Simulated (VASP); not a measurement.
Data:

```xyz
2
Lattice="0.0000 2.9565 2.9565 2.9565 0.0000 2.9565 2.9565 2.9565 0.0000" Properties=species:S:1:pos:R:3 pbc="T T T"
Sn     2.9565     2.9565     0.0000
Sn     1.4783     1.4783     1.4783
```

Level of theory: PBE GGA, VASP's PBE PAW potentials (set 64) (plane waves; VASP). Run with 500 eV cut-off, 8×8×8 Γ-centred mesh, Gaussian smearing of 0.050 eV, potentials Sn_d.

Q: The ions, cell shape and volume at an external pressure of 30.0 GPa are relaxed. What does this cell relax into?

A: 
```xyz
2
Lattice="0.0000 2.9555 2.9555 2.9555 0.0000 2.9555 2.9555 2.9555 0.0000" Properties=species:S:1:pos:R:3 pbc="T T T"
Sn     0.0000     0.0000     0.0000
Sn     1.4777     1.4777     1.4777
```
Space group Fd-3m (227), at a tolerance of 0.03 Å.

Q: How do energy and volume change from the first to the last step?

A: The energy (σ→0) changes by +5.2 meV/atom and the volume by -0.1 %, in 3 ionic steps.

The compound is Sn in the diamond structure, grey tin, stable below 13 °C at ambient pressure. At 30 GPa real tin takes denser, metallic structures, so this compressed diamond cell is hypothetical. The starting cell was already compressed to about 29.9 GPa, so the small volume change isn't the full response to 30 GPa. Symmetry was kept, so distortions that lower it aren't found.
